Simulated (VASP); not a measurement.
# ScTaB4 (TaScB4, AlB2-type layers in turn) (P6/mmm) in VASP: further runs

Runs on ScTaB4 (TaScB4, AlB2-type layers in turn). Level: PBE. Tasks: single point, relaxation of cell and atoms.

All numbers are computed with VASP 6.6.1; they aren't measurements. Logs are shortened: lines on timing, memory, paths and dates and some standing lists are left out, and cuts for length are marked.

## 1. The cell of the first run

Symmetry: P6/mmm, No. 191, hexagonal system. The conventional cell has a = 3.094 Å, b = 3.094 Å, c = 6.869 Å, α = 90.00°, β = 90.00°, γ = 120.00°. Ta (site symmetry 6/mmm) has 12 B at 2.45 Å and 6 Ta at 3.09 Å within 3.2 Å. Within 3.3 Å of Sc (site symmetry 6/mmm) lie 12 B at 2.51 Å and 6 Sc at 3.09 Å. B (site symmetry 3m) has 3 B at 1.79 Å within 2.4 Å.

## 2. Single point, PBE

File INCAR:

```
PREC = Accurate ; ENCUT = 520
EDIFF = 1E-6 ; ISMEAR = 0
SIGMA = 0.1 ; LREAL = F
LASPH = T ; NELM = 80
ALGO = Normal ; ISIF = 2
LWAVE = F ; LCHARG = T
GGA = PE ; LELF = T
LVHAR = T ; NBANDS = 26
```

File KPOINTS:

```
regular mesh
0
Gamma
  9 9 4
```

File POSCAR:

```
ScTaB4
1.0
    3.0939588335      0.0000000000      0.0000000000
   -1.5469794168      2.6794469481      0.0000000000
    0.0000000000      0.0000000000      6.8693879069
Ta Sc B
1 1 4
Direct
    0.0000000000      0.0000000000      0.0000000000
    0.0000000000      0.0000000000      0.5000000000
    0.3333333333      0.6666666667      0.2442228866
    0.6666666667      0.3333333333      0.2442228866
    0.3333333333      0.6666666667      0.7557771134
    0.6666666667      0.3333333333      0.7557771134
```

Potentials or basis: VASP PAW PBE potentials, release 64 (Ta_pv, Sc_sv, B).

On the command line:

```bash
cat potpaw_PBE.64/Ta_pv/POTCAR potpaw_PBE.64/Sc_sv/POTCAR potpaw_PBE.64/B/POTCAR > POTCAR
mpirun -np 1 vasp_std > vasp.out
```

OUTCAR:

```text
PREC = Accurate
   ENCUT = 520
   EDIFF = 1E-6
   ISMEAR = 0
   LREAL = F
   LASPH = T
   NELM = 80
   ISIF = 2
   GGA = PE

 ion  position               nearest neighbor table
   1  0.000  0.000  0.000-   3 2.45   4 2.45   5 2.45   6 2.45   4 2.45   6 2.45   3 2.45   5 2.45
                             4 2.45   6 2.45   3 2.45   5 2.45   2 3.43   2 3.43
   2  0.000  0.000  0.500-   3 2.51   4 2.51   5 2.51   6 2.51   4 2.51   6 2.51   3 2.51   5 2.51
                             4 2.51   6 2.51   3 2.51   5 2.51   1 3.43   1 3.43
   3  0.333  0.667  0.244-   4 1.79   4 1.79   4 1.79   1 2.45   1 2.45   1 2.45   2 2.51   2 2.51
                             2 2.51
   4  0.667  0.333  0.244-   3 1.79   3 1.79   3 1.79   1 2.45   1 2.45   1 2.45   2 2.51   2 2.51
                             2 2.51
   5  0.333  0.667  0.756-   6 1.79   6 1.79   6 1.79   1 2.45   1 2.45   1 2.45   2 2.51   2 2.51
                             2 2.51
   6  0.667  0.333  0.756-   5 1.79   5 1.79   5 1.79   1 2.45   1 2.45   1 2.45   2 2.51   2 2.51
                             2 2.51

  LATTYP: Found a hexagonal cell.
 ALAT       =     3.0939588335
 C/A-ratio  =     2.2202583410

  Lattice vectors:

 A1 = (   3.0939588335,   0.0000000000,   0.0000000000)
 A2 = (  -1.5469794168,   2.6794469481,   0.0000000000)
 A3 = (   0.0000000000,   0.0000000000,   6.8693879069)

Analysis of symmetry for initial positions (statically):
=====================================================================
 Subroutine PRICEL returns:
 Original cell was already a primitive cell.

 Routine SETGRP: Setting up the symmetry group for a
 hexagonal supercell.

 Subroutine GETGRP returns: Found 24 space group operations
 (whereof 24 operations were pure point group operations)
 out of a pool of 24 trial point group operations.

The static configuration has the point symmetry D_6h.

Analysis of symmetry for dynamics (positions and initial velocities):
=====================================================================
 Subroutine PRICEL returns:
 Original cell was already a primitive cell.

 Routine SETGRP: Setting up the symmetry group for a
 hexagonal supercell.

 Subroutine GETGRP returns: Found 24 space group operations
 (whereof 24 operations were pure point group operations)
 out of a pool of 24 trial point group operations.

The dynamic configuration has the point symmetry D_6h.

 Subroutine INISYM returns: Found 24 space group operations
 (whereof 24 operations are pure point group operations),
 and found     1 'primitive' translations

----------------------------------------------------------------------------------------

                                     Primitive cell

  volume of cell :      56.9479

  direct lattice vectors                    reciprocal lattice vectors
     3.093958833  0.000000000  0.000000000     0.323210506  0.186605673  0.000000000
    -1.546979417  2.679446948  0.000000000     0.000000000  0.373211345  0.000000000
     0.000000000  0.000000000  6.869387907     0.000000000  0.000000000  0.145573378

  length of vectors
     3.093958833  3.093958834  6.869387907     0.373211345  0.373211345  0.145573378

  position of ions in fractional coordinates (direct lattice)
     0.000000000  0.000000000  0.000000000
     0.000000000  0.000000000  0.500000000
     0.333333333  0.666666667  0.244222887
     0.666666667  0.333333333  0.244222887
     0.333333333  0.666666667  0.755777113
     0.666666667  0.333333333  0.755777113

  ion indices of the primitive-cell ions
   primitive index   ion index
                 1           1
                 2           2
                 3           3
                 4           4
                 5           5
                 6           6

----------------------------------------------------------------------------------------

 KPOINTS: regular mesh

Automatic generation of k-mesh.
 Grid dimensions read from file:
 generate k-points for:    9    9    4

 Generating k-lattice:

  Cartesian coordinates                     Fractional coordinates (reciprocal lattice)
     0.035912278  0.020733964  0.000000000     0.111111111  0.000000000  0.000000000
     0.000000000  0.041467927  0.000000000     0.000000000  0.111111111  0.000000000
     0.000000000  0.000000000  0.036393344     0.000000000  0.000000000  0.250000000

  Length of vectors
     0.041467927  0.041467927  0.036393344

  Shift w.r.t. Gamma in fractional coordinates (k-lattice)
     0.000000000  0.000000000  0.000000000

 Subroutine IBZKPT returns following result:
 ===========================================

 Found     36 irreducible k-points:

 Following reciprocal coordinates:
            Coordinates               Weight
  0.000000  0.000000  0.000000      1.000000
  0.111111  0.000000  0.000000      6.000000
  0.222222  0.000000  0.000000      6.000000
  0.333333  0.000000  0.000000      6.000000
  0.444444  0.000000  0.000000      6.000000
  0.111111  0.111111  0.000000      6.000000
[... 16 lines left out ...]
  0.333333  0.222222  0.250000     24.000000
  0.333333  0.333333  0.250000      4.000000
 [... further k-points ...]
   k-points           NKPTS =     36   k-points in BZ     NKDIM =     36   number of bands    NBANDS=     26
   number of dos      NEDOS =    301   number of ions     NIONS =      6
   total plane-waves  NPLWV =  31104
   dimension x,y,z NGX =    24 NGY =   24 NGZ =   54
   dimension x,y,z NGXF=    48 NGYF=   48 NGZF=  108
   ions per type =               1   1   4
   NGX,Y,Z   is equivalent  to a cutoff of  12.90, 12.90, 13.07 a.u.
   NGXF,Y,Z  is equivalent  to a cutoff of  25.79, 25.79, 26.14 a.u.
 SYSTEM =  unknown system
   PREC   = accura    normal or accurate (medium, high low for compatibility)
   ISTART =      0    job   : 0-new  1-cont  2-samecut
   ICHARG =      2    charge: 1-file 2-atom 10-const
   ISPIN  =      1    spin polarized calculation?
   LNONCOLLINEAR =      F non collinear calculations
   LSORBIT =      F    spin-orbit coupling
   LASPH  =      T    aspherical Exc in radial PAW
   ENCUT  =  520.0 eV  38.22 Ry    6.18 a.u.   5.75  5.75 12.77*2*pi/ulx,y,z
   NELM   =     80;   NELMIN=  2; NELMDL= -5     # of ELM steps
   EDIFF  = 0.1E-05   stopping-criterion for ELM
   LREAL  =      F    real-space projection
   EDIFFG = 0.1E-04   stopping-criterion for IOM
   NSW    =      0    number of steps for IOM
   IBRION =     -1    ionic relax: 0-MD 1-quasi-New 2-CG
   NFREE  =      0    steps in history (QN), initial steepest desc. (CG)
   ISIF   =      2    stress and relaxation
   ISYM   =      2    0-nonsym 1-usesym 2-fastsym
   POTIM  = 0.5000    time-step for ionic-motion
   TEBEG  =    0.0;   TEEND  =   0.0 temperature during run
   PSTRESS=    0.0 pullay stress
   NELECT =      34.0000    total number of electrons
   NUPDOWN=      -1.0000    fix difference up-down
   EMIN   =  10.00;   EMAX   =-10.00  energy-range for DOS
   EFERMI =   0.00;   METHOD = LEGACY
   ISMEAR =     0;   SIGMA  =   0.10  broadening in eV -4-tet -1-fermi 0-gaus
   EFERMI_NEDOS =   21; number of points for ismear=-14 and -15
   IALGO  =     38    algorithm
   IMIX   =      4    mixing-type and parameters
     AMIX     =   0.40;   BMIX     =  1.00
     AMIX_MAG =   1.60;   BMIX_MAG =  1.00
  volume/ion in A,a.u.               =       9.49        64.05
  Fermi-wavevector in a.u.,A,eV,Ry     =   1.378506  2.604998 25.854850  1.900278
  Thomas-Fermi vector in A             =   2.503561
   LORBIT       =      0    0 simple, 1 ext, 2 COOP (PROOUT), +10 PAW based schemes
   GGA     = PE    functional components
   LHFCALC =     F    Hartree Fock is set to
   AEXX    =    0.0000 exact exchange contribution
   IVDW    =     0    specifies the selected vdW correction
   LEPSILON=     F    determine dielectric tensor
   LRPA    =     F    only Hartree local field effects (RPA)
 non-spin polarized calculation
 Gauss-broadening in eV      SIGMA  =   0.10
  energy-cutoff  :      520.00
  volume of cell :       56.95
 maximum number of plane-waves:      1554
 NGX is ok and might be reduce to    24
   NGX = 11   NGY = 11   NGZ = 25

 number of electron      34.0000002 magnetization

 Free energy of the ion-electron system (eV)
  ---------------------------------------------------
  ext. energy  EPLUGINS =         0.00000000
  ---------------------------------------------------
  free energy    TOTEN  =       -50.16203676 eV

  energy without entropy =      -50.15300993  energy(sigma->0) =      -50.15752335

 E-fermi :   7.7821     XC(G=0): -12.5782

 val. band max:        7.7684484532   @ k =   0.2222   0.2222   0.0000
 cond. band min:       7.7958083244   @ k =   0.2222   0.2222   0.2500
 fundamental gap:      0.0273598712
 Fermi energy:         7.7820729696

 k-point     1 :       0.0000    0.0000    0.0000
  band No.  band energies     occupation
      1     -40.9248      2.00000
      2     -27.5273      2.00000
      3     -27.0621      2.00000
      4     -27.0621      2.00000
      5     -19.8463      2.00000
      6     -19.2928      2.00000
[... 18 lines left out ...]
     25      11.8075      0.00000
     26      13.0063      0.00000

 k-point     2 :       0.1111    0.0000    0.0000
  band No.  band energies     occupation
      1     -40.9150      2.00000
      2     -27.5141      2.00000
      3     -27.1359      2.00000
      4     -27.0789      2.00000
      5     -19.8306      2.00000
      6     -19.3645      2.00000
[... 18 lines left out ...]
     25      11.2635      0.00000
     26      13.6296      0.00000

 k-point     3 :       0.2222    0.0000    0.0000
  band No.  band energies     occupation
      1     -40.8900      2.00000
      2     -27.4804      2.00000
      3     -27.3185      2.00000
      4     -27.1210      2.00000
      5     -19.7906      2.00000
      6     -19.5420      2.00000
[... 18 lines left out ...]
     25      11.4443      0.00000
     26      13.8931      0.00000

 k-point     4 :       0.3333    0.0000    0.0000
  band No.  band energies     occupation
      1     -40.8614      2.00000
      2     -27.5196      2.00000
      3     -27.4417      2.00000
      4     -27.1685      2.00000
      5     -19.7447      2.00000
      6     -19.7376      2.00000
[... 18 lines left out ...]
     25      12.7563      0.00000
     26      13.8802      0.00000

 k-point     5 :       0.4444    0.0000    0.0000
  band No.  band energies     occupation
      1     -40.8426      2.00000
      2     -27.6472      2.00000
      3     -27.4164      2.00000
      4     -27.1993      2.00000
      5     -19.8621      2.00000
      6     -19.7145      2.00000
[... 18 lines left out ...]
     25      13.5149      0.00000
     26      13.8447      0.00000

 k-point     6 :       0.1111    0.1111    0.0000
  band No.  band energies     occupation
      1     -40.8975      2.00000
      2     -27.4906      2.00000
      3     -27.2574      2.00000
      4     -27.1150      2.00000
      5     -19.8027      2.00000
      6     -19.4824      2.00000
[... 427 lines left out ...]
 k-point    21 :       0.4444    0.1111    0.2500
  band No.  band energies     occupation
      1     -40.8376      2.00000
      2     -27.6418      2.00000
      3     -27.4093      2.00000
      4     -27.2494      2.00000
      5     -19.8563      2.00000
      6     -19.7078      2.00000
[... 18 lines left out ...]
     25      13.4916      0.00000
     26      13.6141      0.00000

 k-point    22 :       0.2222    0.2222    0.2500
  band No.  band energies     occupation
      1     -40.8488      2.00000
      2     -27.5289      2.00000
      3     -27.4244      2.00000
      4     -27.2709      2.00000
      5     -19.7456      2.00000
      6     -19.7259      2.00000
[... 18 lines left out ...]
     25      13.8584      0.00000
     26      14.1149      0.00000

 k-point    23 :       0.3333    0.2222    0.2500
  band No.  band energies     occupation
      1     -40.8344      2.00000
      2     -27.5732      2.00000
      3     -27.4050      2.00000
      4     -27.3504      2.00000
      5     -19.7879      2.00000
      6     -19.7027      2.00000
[... 18 lines left out ...]
     25      13.9107      0.00000
     26      14.0710      0.00000

 k-point    24 :       0.3333    0.3333    0.2500
  band No.  band energies     occupation
      1     -40.8294      2.00000
      2     -27.4841      2.00000
      3     -27.4841      2.00000
      4     -27.3982      2.00000
      5     -19.6992      2.00000
      6     -19.6992      2.00000
[... 18 lines left out ...]
     25      14.1306      0.00000
     26      14.1306      0.00000

 [... further k-points ...]
[... 5 lines left out ...]
  --------------------------------------------------------------------------------------
  -------------------------------------------------------------------------------------
  Total        0.1369601      0.1369601      0.2040525     -0.0000000      0.0000000      0.0000000
  in kB        3.8532480      3.8532480      5.7408298     -0.0000000      0.0000000      0.0000000
  external PRESSURE =       4.4824419 kB  Pullay stress =       0.0000000 kB

 VOLUME and BASIS-vectors are now :
 -----------------------------------------------------------------------------
  energy-cutoff  :      520.00
  volume of cell :       56.95
      direct lattice vectors                 reciprocal lattice vectors
     3.093958833  0.000000000  0.000000000     0.323210506  0.186605673  0.000000000
    -1.546979417  2.679446948  0.000000000     0.000000000  0.373211345  0.000000000
     0.000000000  0.000000000  6.869387907     0.000000000  0.000000000  0.145573378

 POSITION                                       TOTAL-FORCE (eV/Angst)
 -----------------------------------------------------------------------------------
      0.00000      0.00000      0.00000        -0.000000     -0.000000      0.000000
      0.00000      0.00000      3.43469        -0.000000     -0.000000      0.000000
     -0.00000      1.78630      1.67766         0.000000      0.000000     -0.002606
      1.54698      0.89315      1.67766        -0.000000      0.000000     -0.002606
     -0.00000      1.78630      5.19173         0.000000     -0.000000      0.002606
      1.54698      0.89315      5.19173        -0.000000      0.000000      0.002606
 -----------------------------------------------------------------------------------
    total drift:                                0.000000      0.000000      0.000000

  FREE ENERGIE OF THE ION-ELECTRON SYSTEM (eV)
  ---------------------------------------------------
  free  energy   TOTEN  =       -50.1620367622 eV

  energy  without entropy=      -50.1530099313  energy(sigma->0) =      -50.15752335
```

Wall time 29 s (1 thread of Intel Xeon 6975P-C (Granite Rapids), shared host); peak memory 0.21 GiB.

What came out:

```yaml
Free_energy: -50.1620 eV
Pressure: 0.4 GPa
Band_gap_on_the_k_mesh: zero (band 17 reaches 7.84 eV, above the bottom of band 18 at 7.54 eV)
```

Forces on the atoms (eV/Å):
```
Ta   0.000  0.000  0.000
Sc   0.000  0.000  0.000
B    0.000  0.000 -0.003
B    0.000  0.000 -0.003
B    0.000  0.000  0.003
B    0.000  0.000  0.003
```

Levels at points of the mesh, in eV from the Fermi level:
| k point | band 14 | band 15 | band 16 | band 17 | band 18 | band 19 | band 20 | band 21 |
| --- | --- | --- | --- | --- | --- | --- | --- | --- |
| (0.00, 0.00, 0.00) | -2.77 | -1.06 | -1.06 | -0.25 | -0.25 | 0.85 | 0.85 | 1.91 |
| (0.00, 0.00, 0.50) | -1.67 | -1.67 | -0.63 | 0.06 | 0.06 | 0.83 | 2.00 | 2.00 |

Caveat: spin-orbit coupling is left out, which moves the levels of the heavy elements.

(Part 1 of 2 ends here.)
